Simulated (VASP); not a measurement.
# TaSeS in VASP: further runs

Runs on TaSeS. Level: PBE+D3(BJ). Tasks: single point.

Program: VASP 6.6.1. These are calculated values, not measurements. Logs are shortened: lines on timing, memory, paths and dates and some standing lists are left out, and cuts for length are marked.

### Step 1. The structure

The cell holds a slab with vacuum, 3 atoms: a = 3.401 Å, b = 3.401 Å, c = 32.000 Å, α = 90.00°, β = 90.00°, γ = 120.00°.

The cell was built by a generator and needn't be a form met in nature.

### Step 2. Single point, PBE+D3(BJ)

The input, INCAR:

```
  PREC = Accurate
  ENCUT = 520
  EDIFF = 1E-6
  ISMEAR = 0
  SIGMA = 0.1
  LREAL = False
  LASPH = True
  NELM = 100
  ALGO = Fast
  ISIF = 2
  LWAVE = False
  LCHARG = True
  LDIPOL = True
  IDIPOL = 3
  DIPOL = 0.5 0.5 0.500
  GGA = PE
  IVDW = 12
  LELF = True
  LVHAR = True
  LVACPOTAV = True
  NBANDS = 18
```

The input, KPOINTS:

```
Automatic mesh
0
Gamma
  15 15 1
```

The input, POSCAR:

```
TaSeS
1.0
    3.4014425588      0.0000000000      0.0000000000
   -1.7007212794      2.9457356654      0.0000000000
    0.0000000000      0.0000000000     32.0000000000
Ta S Se
1 1 1
Direct
    0.0000000000      0.0000000000      0.5021706195
    0.3333333333      0.6666666667      0.5489412583
    0.6666666667      0.3333333333      0.4488881222
```

Potentials or basis: VASP PAW PBE potentials, release 64 (Ta_pv, S, Se).

On the command line:

```console
$ cat potpaw_PBE.64/Ta_pv/POTCAR potpaw_PBE.64/S/POTCAR potpaw_PBE.64/Se/POTCAR > POTCAR
$ mpirun -np 1 vasp_std > vasp.out
```

OUTCAR:

```text
PREC = Accurate
   ENCUT = 520
   EDIFF = 1E-6
   ISMEAR = 0
   LREAL = False
   LASPH = True
   NELM = 100
   ISIF = 2
   GGA = PE
   IVDW = 12
 IVDW          = 12

 ion  position               nearest neighbor table
   1  0.000  0.000  0.502-   2 2.47   2 2.47   2 2.47   3 2.60   3 2.60   3 2.60
   2  0.333  0.667  0.549-   1 2.47   1 2.47   1 2.47
   3  0.667  0.333  0.449-   1 2.60   1 2.60   1 2.60

  LATTYP: Found a hexagonal cell.
 ALAT       =     3.4014425588
 C/A-ratio  =     9.4077731571

  Lattice vectors:

 A1 = (   3.4014425588,   0.0000000000,   0.0000000000)
 A2 = (  -1.7007212794,   2.9457356654,   0.0000000000)
 A3 = (   0.0000000000,   0.0000000000,  32.0000000000)

Analysis of symmetry for initial positions (statically):
=====================================================================
 Subroutine PRICEL returns:
 Original cell was already a primitive cell.

 Routine SETGRP: Setting up the symmetry group for a
 hexagonal supercell.

 Subroutine GETGRP returns: Found  6 space group operations
 (whereof  6 operations were pure point group operations)
 out of a pool of 24 trial point group operations.

The static configuration has the point symmetry C_3v.

Analysis of symmetry for dynamics (positions and initial velocities):
=====================================================================
 Subroutine PRICEL returns:
 Original cell was already a primitive cell.

 Routine SETGRP: Setting up the symmetry group for a
 hexagonal supercell.

 Subroutine GETGRP returns: Found  6 space group operations
 (whereof  6 operations were pure point group operations)
 out of a pool of 24 trial point group operations.

The dynamic configuration has the point symmetry C_3v.

 Subroutine INISYM returns: Found  6 space group operations
 (whereof  6 operations are pure point group operations),
 and found     1 'primitive' translations

----------------------------------------------------------------------------------------

                                     Primitive cell

  volume of cell :     320.6320

  direct lattice vectors                    reciprocal lattice vectors
     3.401442559  0.000000000  0.000000000     0.293992911  0.169736886  0.000000000
    -1.700721279  2.945735665  0.000000000     0.000000000  0.339473773  0.000000000
     0.000000000  0.000000000 32.000000000     0.000000000  0.000000000  0.031250000

  length of vectors
     3.401442559  3.401442559 32.000000000     0.339473773  0.339473773  0.031250000

  position of ions in fractional coordinates (direct lattice)
     0.000000000  0.000000000  0.502170619
     0.333333333  0.666666667  0.548941258
     0.666666667  0.333333333  0.448888122

  ion indices of the primitive-cell ions
   primitive index   ion index
                 1           1
                 2           2
                 3           3

----------------------------------------------------------------------------------------

 KPOINTS: Automatic mesh

Automatic generation of k-mesh.
 Grid dimensions read from file:
 generate k-points for:   15   15    1

 Generating k-lattice:

  Cartesian coordinates                     Fractional coordinates (reciprocal lattice)
     0.019599527  0.011315792  0.000000000     0.066666667  0.000000000  0.000000000
     0.000000000  0.022631585  0.000000000     0.000000000  0.066666667  0.000000000
     0.000000000  0.000000000  0.031250000     0.000000000  0.000000000  1.000000000

  Length of vectors
     0.022631585  0.022631585  0.031250000

  Shift w.r.t. Gamma in fractional coordinates (k-lattice)
     0.000000000  0.000000000  0.000000000

 Subroutine IBZKPT returns following result:
 ===========================================

 Found     27 irreducible k-points:

 Following reciprocal coordinates:
            Coordinates               Weight
  0.000000  0.000000  0.000000      1.000000
  0.066667  0.000000  0.000000      6.000000
  0.133333  0.000000  0.000000      6.000000
  0.200000  0.000000  0.000000      6.000000
  0.266667  0.000000  0.000000      6.000000
  0.333333  0.000000  0.000000      6.000000
[... 16 lines left out ...]
  0.333333  0.200000  0.000000     12.000000
  0.400000  0.200000  0.000000      6.000000
 [... further k-points ...]
   k-points           NKPTS =     27   k-points in BZ     NKDIM =     27   number of bands    NBANDS=     18
   number of dos      NEDOS =    301   number of ions     NIONS =      3
   total plane-waves  NPLWV = 188160
   dimension x,y,z NGX =    28 NGY =   28 NGZ =  240
   dimension x,y,z NGXF=    56 NGYF=   56 NGZF=  480
   ions per type =               1   1   1
   NGX,Y,Z   is equivalent  to a cutoff of  13.69, 13.69, 12.47 a.u.
   NGXF,Y,Z  is equivalent  to a cutoff of  27.37, 27.37, 24.94 a.u.
 SYSTEM =  unknown system
   PREC   = accura    normal or accurate (medium, high low for compatibility)
   ISTART =      0    job   : 0-new  1-cont  2-samecut
   ICHARG =      2    charge: 1-file 2-atom 10-const
   ISPIN  =      1    spin polarized calculation?
   LNONCOLLINEAR =      F non collinear calculations
   LSORBIT =      F    spin-orbit coupling
   LASPH  =      T    aspherical Exc in radial PAW
   ENCUT  =  520.0 eV  38.22 Ry    6.18 a.u.   6.32  6.32 59.50*2*pi/ulx,y,z
   NELM   =    100;   NELMIN=  2; NELMDL= -5     # of ELM steps
   EDIFF  = 0.1E-05   stopping-criterion for ELM
   LREAL  =      F    real-space projection
   EDIFFG = 0.1E-04   stopping-criterion for IOM
   NSW    =      0    number of steps for IOM
   IBRION =     -1    ionic relax: 0-MD 1-quasi-New 2-CG
   NFREE  =      0    steps in history (QN), initial steepest desc. (CG)
   ISIF   =      2    stress and relaxation
   ISYM   =      2    0-nonsym 1-usesym 2-fastsym
   POTIM  = 0.5000    time-step for ionic-motion
   TEBEG  =    0.0;   TEEND  =   0.0 temperature during run
   PSTRESS=    0.0 pullay stress
   NELECT =      23.0000    total number of electrons
   NUPDOWN=      -1.0000    fix difference up-down
   EMIN   =  10.00;   EMAX   =-10.00  energy-range for DOS
   EFERMI =   0.00;   METHOD = LEGACY
   ISMEAR =     0;   SIGMA  =   0.10  broadening in eV -4-tet -1-fermi 0-gaus
   EFERMI_NEDOS =   21; number of points for ismear=-14 and -15
   IALGO  =     68    algorithm
   IMIX   =      4    mixing-type and parameters
     AMIX     =   0.40;   BMIX     =  1.00
     AMIX_MAG =   1.60;   BMIX_MAG =  1.00
  volume/ion in A,a.u.               =     106.88       721.24
  Fermi-wavevector in a.u.,A,eV,Ry     =   0.680219  1.285427  6.295379  0.462697
  Thomas-Fermi vector in A             =   1.758645
   LORBIT       =      0    0 simple, 1 ext, 2 COOP (PROOUT), +10 PAW based schemes
   GGA     = PE    functional components
   LHFCALC =     F    Hartree Fock is set to
   AEXX    =    0.0000 exact exchange contribution
   IVDW    =    12    specifies the selected vdW correction
   LEPSILON=     F    determine dielectric tensor
   LRPA    =     F    only Hartree local field effects (RPA)
 non-spin polarized calculation
 RMM-DIIS sequential band-by-band and
 Gauss-broadening in eV      SIGMA  =   0.10
  energy-cutoff  :      520.00
  volume of cell :      320.63
 maximum number of plane-waves:      8677
 NGX is ok and might be reduce to    28
   NGX = 13   NGY = 13   NGZ =119

 number of electron      23.0000000 magnetization

 dipolmoment           0.000000      0.000000      0.021343 electrons x Angstroem

 Free energy of the ion-electron system (eV)
  ---------------------------------------------------
  ext. energy  EPLUGINS =         0.00000000
  ---------------------------------------------------
  free energy    TOTEN  =       -22.14975652 eV

  energy without entropy =      -22.14095179  energy(sigma->0) =      -22.14535416

 E-fermi :  -2.9107     XC(G=0):  -2.3543

 val. band max:       -2.9693420357   @ k =   0.3333   0.1333   0.0000
 cond. band min:      -2.8816979257   @ k =   0.2667   0.1333   0.0000
 fundamental gap:      0.0876441099
 Fermi energy:        -2.9107347649

 k-point     1 :       0.0000    0.0000    0.0000
  band No.  band energies     occupation
      1     -38.2007      2.00000
      2     -38.1925      2.00000
      3     -38.1925      2.00000
      4     -17.6246      2.00000
      5     -16.3298      2.00000
      6      -9.0742      2.00000
[... 10 lines left out ...]
     17       1.6245      0.00000
     18       2.0538      0.00000

 k-point     2 :       0.0667    0.0000    0.0000
  band No.  band energies     occupation
      1     -38.2032      2.00000
      2     -38.1986      2.00000
      3     -38.1949      2.00000
      4     -17.5613      2.00000
      5     -16.3148      2.00000
      6      -8.9957      2.00000
[... 10 lines left out ...]
     17       1.2235      0.00000
     18       1.7727      0.00000

 k-point     3 :       0.1333    0.0000    0.0000
  band No.  band energies     occupation
      1     -38.2331      2.00000
      2     -38.2018      2.00000
      3     -38.1928      2.00000
      4     -17.3776      2.00000
      5     -16.2715      2.00000
      6      -8.7698      2.00000
[... 10 lines left out ...]
     17       2.0068      0.00000
     18       2.1891      0.00000

 k-point     4 :       0.2000    0.0000    0.0000
  band No.  band energies     occupation
      1     -38.2768      2.00000
      2     -38.2120      2.00000
      3     -38.1843      2.00000
      4     -17.0933      2.00000
      5     -16.2041      2.00000
      6      -8.4418      2.00000
[... 10 lines left out ...]
     17       2.0047      0.00000
     18       2.4887      0.00000

 k-point     5 :       0.2667    0.0000    0.0000
  band No.  band energies     occupation
      1     -38.3265      2.00000
      2     -38.2236      2.00000
      3     -38.1744      2.00000
      4     -16.7476      2.00000
      5     -16.1136      2.00000
      6      -8.2381      2.00000
[... 10 lines left out ...]
     17       2.5407      0.00000
     18       2.9895      0.00000

 k-point     6 :       0.3333    0.0000    0.0000
  band No.  band energies     occupation
      1     -38.3735      2.00000
      2     -38.2347      2.00000
      3     -38.1650      2.00000
      4     -16.4194      2.00000
      5     -15.9801      2.00000
      6      -8.5520      2.00000
[... 10 lines left out ...]
     17       3.0224      0.00000
     18       3.3551      0.00000

 k-point     7 :       0.4000    0.0000    0.0000
  band No.  band energies     occupation
      1     -38.4100      2.00000
      2     -38.2434      2.00000
      3     -38.1576      2.00000
      4     -16.2240      2.00000
      5     -15.7711      2.00000
      6      -9.1026      2.00000
[... 10 lines left out ...]
     17       2.2446      0.00000
     18       2.5661      0.00000

 k-point     8 :       0.4667    0.0000    0.0000
  band No.  band energies     occupation
      1     -38.4298      2.00000
      2     -38.2481      2.00000
      3     -38.1536      2.00000
      4     -16.1542      2.00000
      5     -15.5963      2.00000
      6      -9.4640      2.00000
[... 10 lines left out ...]
     17       2.0144      0.00000
     18       2.7870      0.00000
[... 229 lines left out ...]
     17       2.8104      0.00000
     18       3.3538      0.00000

 k-point    20 :       0.4000    0.1333    0.0000
  band No.  band energies     occupation
      1     -38.4171      2.00000
      2     -38.2732      2.00000
      3     -38.1517      2.00000
      4     -16.0429      2.00000
      5     -15.6126      2.00000
      6      -9.2206      2.00000
[... 10 lines left out ...]
     17       2.8471      0.00000
     18       3.1664      0.00000

 k-point    21 :       0.2000    0.2000    0.0000
  band No.  band energies     occupation
      1     -38.3630      2.00000
      2     -38.2598      2.00000
      3     -38.1627      2.00000
      4     -16.2813      2.00000
      5     -16.0108      2.00000
      6      -8.1470      2.00000
[... 10 lines left out ...]
     17       3.3277      0.00000
     18       3.7117      0.00000

 k-point    22 :       0.2667    0.2000    0.0000
  band No.  band energies     occupation
      1     -38.3851      2.00000
      2     -38.2805      2.00000
      3     -38.1558      2.00000
      4     -16.0217      2.00000
      5     -15.8934      2.00000
      6      -8.5148      2.00000
[... 10 lines left out ...]
     17       3.3104      0.00000
     18       3.8564      0.00000

 k-point    23 :       0.3333    0.2000    0.0000
  band No.  band energies     occupation
      1     -38.3989      2.00000
      2     -38.2956      2.00000
      3     -38.1511      2.00000
      4     -15.9401      2.00000
      5     -15.6973      2.00000
      6      -8.8440      2.00000
[... 10 lines left out ...]
     17       3.1545      0.00000
     18       3.7455      0.00000

 k-point    24 :       0.4000    0.2000    0.0000
  band No.  band energies     occupation
      1     -38.4036      2.00000
      2     -38.3011      2.00000
      3     -38.1495      2.00000
      4     -15.9205      2.00000
      5     -15.6134      2.00000
      6      -8.9695      2.00000
[... 10 lines left out ...]
     17       3.2299      0.00000
     18       3.5920      0.00000

 [... further k-points ...]

------------------------ aborting loop because EDIFF is reached ----------------------------------------

 Edisp (eV)   -0.89718

 E8    (eV) :    -0.4215

  FORCE on cell =-STRESS in cart. coord.  units (eV):
  Direction    XX          YY          ZZ          XY          YZ          ZX
  --------------------------------------------------------------------------------------
  -------------------------------------------------------------------------------------
  Total       0.02658     0.02658     0.04982    -0.00000    -0.00000    -0.00000
  in kB       0.13283     0.13283     0.24894    -0.00000    -0.00000    -0.00000
  external pressure =        0.17 kB  Pullay stress =        0.00 kB

 VOLUME and BASIS-vectors are now :
 -----------------------------------------------------------------------------
  energy-cutoff  :      520.00
  volume of cell :      320.63
      direct lattice vectors                 reciprocal lattice vectors
     3.401442559  0.000000000  0.000000000     0.293992911  0.169736886  0.000000000
    -1.700721279  2.945735665  0.000000000     0.000000000  0.339473773  0.000000000
     0.000000000  0.000000000 32.000000000     0.000000000  0.000000000  0.031250000

 POSITION                                       TOTAL-FORCE (eV/Angst)
 -----------------------------------------------------------------------------------
      0.00000      0.00000     16.06946        -0.000000      0.000000      0.023874
     -0.00000      1.96382     17.56612         0.000000      0.000000      0.007766
      1.70072      0.98191     14.36442        -0.000000     -0.000000     -0.031640
 -----------------------------------------------------------------------------------
    total drift:                                0.000000     -0.000000      0.000018

  FREE ENERGIE OF THE ION-ELECTRON SYSTEM (eV)
  ---------------------------------------------------
  free  energy   TOTEN  =       -23.0469370535 eV

  energy  without entropy=      -23.0381323290  energy(sigma->0) =      -23.04253469

 vacuum level on the upper side and lower side of the slab         2.106         1.721
```

Wall time 3.5 min (1 thread of Intel Xeon Platinum 8488C (Sapphire Rapids), shared host); peak memory 0.58 GiB.

Results:

| Quantity | Value |
| --- | --- |
| Free energy | -23.0469 eV |
| Largest force | 0.032 eV/Å |
| Band gap on the k mesh | none (metal or under the smearing width) |
| Dispersion energy per atom | -0.299 eV |
| Work function of the upper face | 5.02 eV |
| Work function of the lower face | 4.63 eV |

Forces on the atoms (eV/Å):
```
Ta   0.000  0.000  0.024
S    0.000  0.000  0.008
Se   0.000  0.000 -0.032
```

Spin-orbit coupling is left out, which matters for the levels of Ta.

### Step 3. Single point, PBE+D3(BJ)

This run uses another cell than the first one, of 108.09 Å³/atom, 1.011 times its volume.

The input, INCAR:

```
  PREC = Accurate
  ENCUT = 520
  EDIFF = 1E-6
  ISMEAR = 0
  SIGMA = 0.1
  LREAL = F
  LASPH = T
  NELM = 100
  ALGO = Fast
  ISIF = 2
  LWAVE = F
  LCHARG = F
  LDIPOL = T
  IDIPOL = 3
  DIPOL = 0.5 0.5 0.500
  GGA = PE
  IVDW = 12
  NBANDS = 18
```

The input, KPOINTS:

```
regular mesh
0
Gamma
  15 15 1
```

The input, POSCAR:

```
TaSeS
1.0
    3.4206602080      0.0000000000      0.0000000000
   -1.7103301040      2.9623786379      0.0000000000
    0.0000000000      0.0000000000     32.0000000000
Ta S Se
1 1 1
Direct
    0.0000000000      0.0000000000      0.5020713719
    0.3333333333      0.6666666667      0.5485714099
    0.6666666667      0.3333333333      0.4493572182
```

Potentials or basis: VASP PAW PBE potentials, release 64 (Ta_pv, S, Se).

On the command line:

```console
$ cat potpaw_PBE.64/Ta_pv/POTCAR potpaw_PBE.64/S/POTCAR potpaw_PBE.64/Se/POTCAR > POTCAR
$ mpirun -np 1 vasp_std > vasp.out
```

Wall time 3.6 min (1 thread of Intel Xeon Platinum 8488C (Sapphire Rapids), shared host); peak memory 0.54 GiB.

Results (log left out):

- Free energy: -23.0438 eV
- Largest force: 0.169 eV/Å
- Band gap on the k mesh: none (metal or under the smearing width)
- Dispersion energy per atom: -0.296 eV

Forces on the atoms (eV/Å):
```
Ta   0.000  0.000  0.139
S    0.000  0.000  0.030
Se   0.000  0.000 -0.169
```

Levels at points of the mesh, in eV from the Fermi level:
```
           k point  band 8  band 9  band 10  band 11  band 12  band 13  band 14  band 15
(0.00, 0.00, 0.00)   -3.60   -2.60    -0.32    -0.32     0.14     0.14     0.32     3.96
```

The run has no spin-orbit coupling, so splittings on Ta are missing.

### Step 4. Single point, PBE+D3(BJ)

This run uses another cell than the first one, of 135.02 Å³/atom, 1.263 times its volume.

Changes to INCAR since step 3:

```diff
@@ -8,3 +8,3 @@
   NELM = 100
-  ALGO = Fast
+  ALGO = Normal
   ISIF = 2
```

The input, KPOINTS:

```
Automatic mesh
0
Gamma
  6 6 1
```

The input, POSCAR:

```
TaSeS
1.0
    3.8231232000      0.0000000000      0.0000000000
   -1.9115616000      3.3109218130      0.0000000000
    0.0000000000      0.0000000000     32.0000000000
Ta S Se
1 1 1
Direct
    0.0000000000      0.0000000000      0.5000000000
    0.3333333333      0.6666666667      0.5506660036
    0.6666666667      0.3333333333      0.4493339964
```

On the command line:

```console
$ cat potpaw_PBE.64/Ta_pv/POTCAR potpaw_PBE.64/S/POTCAR potpaw_PBE.64/Se/POTCAR > POTCAR
$ mpirun -np 1 vasp_std > vasp.out
```

It took 63 s on 1 thread of Intel Xeon Platinum 8488C (Sapphire Rapids), shared host; peak memory 0.47 GiB.

Results (log left out):

```yaml
Free_energy: -21.7240 eV
Largest_force: 2.672 eV/Å
Band_gap_on_the_k_mesh: none (metal or under the smearing width)
Dispersion_energy_per_atom: -0.232 eV
```

Forces on the atoms (eV/Å):
```
Ta   0.000  0.000  1.309
S    0.000  0.000 -2.672
Se   0.000  0.000  1.363
```

Levels at points of the mesh, in eV from the Fermi level:
```
           k point  band 8  band 9  band 10  band 11  band 12  band 13  band 14  band 15  band 16  band 17
(0.00, 0.00, 0.00)   -3.28   -1.97    -1.02    -1.02    -0.10    -0.10     0.31     2.90     2.90     3.11
(0.50, 0.00, 0.00)   -3.33   -3.22    -2.43    -2.01    -0.68     1.11     1.33     3.15     3.59     3.95
```

Spin-orbit coupling is left out, which matters for the levels of Ta.

### Step 5. Overview

```tsv
cell	k mesh	gap on the mesh (eV)	largest force (eV/Å)
P3m1, 106.88 Å³/atom	15 × 15 × 1	none	0.03
P3m1, 108.09 Å³/atom	15 × 15 × 1	none	0.17
P3m1, 135.02 Å³/atom	6 × 6 × 1	none	2.67
```

Alike in all rows: task single point; level PBE+D3(BJ); potentials or basis VASP PAW PBE potentials, release 64 (Ta_pv, S, Se); no spin polarisation; cutoff (eV) 520; smearing gaussian 0.1 eV.

Every run on the cell as given and a fine mesh finds a metal.

Absolute energies hang on the potentials; compare differences alone.
